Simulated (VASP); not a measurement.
A run of VASP 6.6.1 is set up as follows.

INCAR

```
  ALGO = Normal
  EDIFF = 1E-6
  ENCUT = 520
  GGA = PE
  ISIF = 2
  ISMEAR = 0
  LASPH = T
  LCHARG = F
  LREAL = F
  LWAVE = F
  NBANDS = 11
  NELM = 80
  PREC = Accurate
  SIGMA = 0.1
```

The input KPOINTS:

```
k-points
0
Gamma
  6 6 6
```

POSCAR

```
Si
1.0
   -2.3028472100      2.3028472100      2.0112815000
    2.3028472100     -2.3028472100      2.0112815000
    2.3028472100      2.3028472100     -2.0112815000
Si
2
Direct
    0.2635935300      0.2635935300      0.0000000000
    0.7364064700      0.7364064700      0.0000000000
```

Potentials or basis: VASP PAW PBE potentials, release 64 (Si).

The run is started by

```console
$ cat potpaw_PBE.64/Si/POTCAR > POTCAR
$ mpirun -np 1 vasp_std > vasp.out
```

**Question.** Estimate the largest force.

**Answer.** 5.081 eV/Å.

**Question.** Predict the pressure.

**Answer.** 17.4 GPa.

**Question.** What does it give for the band gap on the k mesh?

**Answer.** Zero (band 4 reaches 6.00 eV, above the bottom of band 5 at 3.14 eV).

Stress tensor (GPa, compression positive):
```
-9.03  0.00  0.00
 0.00 -9.03  0.00
 0.00  0.00 70.28
```

Caveat: forces of over 1 eV/Å act on the atoms, so gaps and moduli don't describe the material at rest.

The PBE single point behind this (2 atoms in its input) needed 17 s of wall time on one MPI rank of Intel Xeon Platinum 8488C (Sapphire Rapids). The host was shared, so the time is rough.
